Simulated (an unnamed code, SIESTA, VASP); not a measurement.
## One structure in several programs: Nb₃Au₂ (I4/mmm, 5 atoms in the cell)

Self-consistent single point.

```
Nb3Au2
1.0
   -1.70781     1.70781     7.66090
    1.70781    -1.70781     7.66090
    1.70781     1.70781    -7.66090
Nb Au
3 2
Direct
  0.00000   0.00000   0.00000
  0.39924   0.39924   0.00000
  0.60076   0.60076   0.00000
  0.19977   0.19977   0.00000
  0.80023   0.80023   0.00000
```

Shared settings, as the unnamed code writes them: kpoints.mp_grid.grid = 6 6 6; scf.occupations.method = gaussian; scf.occupations.width = 0.2 eV. Potentials and cutoffs stand in the table.

```csv
code,model,pressure (GPa),largest force (eV/Å),cutoff
VASP,"PBEsol, VASP's PBE PAW potentials (set 64)",-7.59,0.059,300 eV
SIESTA,"GGA PBEsol, numerical atomic orbitals DZP, PseudoDojo PBEsol standard norm-conserving potentials (rewritten from UPF to PSML)",-8.60,0.108,grid 400 Ry
unnamed code,"PBEsol, default PAW files made with PBE",-6.38,0.055,420 eV
```

Size of the force on each atom (eV/Å): Sizes of forces hide their directions.

```csv
code,Nb1,Nb2,Nb3,Au4,Au5
VASP,0.000,0.023,0.023,0.059,0.059
SIESTA,0.000,0.108,0.108,0.100,0.100
unnamed code,0.000,0.048,0.048,0.055,0.055
```

On the unnamed code's run: spin-orbit coupling is off. Spin polarisation is off.

The spread over the programs that give each value: pressure within 2.22 GPa; largest force within 0.053 eV/Å.

SIESTA uses small atom-centred bases, whose incompleteness enters pressures, forces and empty levels differently from a plane-wave cutoff. The unnamed code's pressure is given at a fixed set of plane waves, as the other plane-wave codes print theirs; with its correction for the finite basis it is -6.35 GPa. In the pressure, SIESTA (by 1.62) lies more than 1 GPa from the median of the plane-wave programs. In the force vectors, SIESTA (by 0.157) lies more than 0.08 eV/Å from the median of the plane-wave programs.

On the base mesh (7 7 7) the same programs gave: the unnamed code pressure -6.39 GPa; SIESTA pressure -8.62 GPa; VASP pressure -7.60 GPa. The forces are less settled: the unnamed code's largest force is 0.055 eV/Å on the 6 6 6 mesh and 0.099 eV/Å on 7 7 7, so the forces above are not converged in the k-mesh, and the spread of the largest force over the programs is about as large as this change. SIESTA's distance in the force vectors (0.157 eV/Å) is well beyond it.

VASP's run is marked for a possible Pulay error in its stress at this cutoff; no cutoff test was made.

The starting cell comes from a database of computed structures (which also holds hypothetical and non-ambient phases and stackings), without a prior relaxation at this level.

Keys are those of the unnamed code.
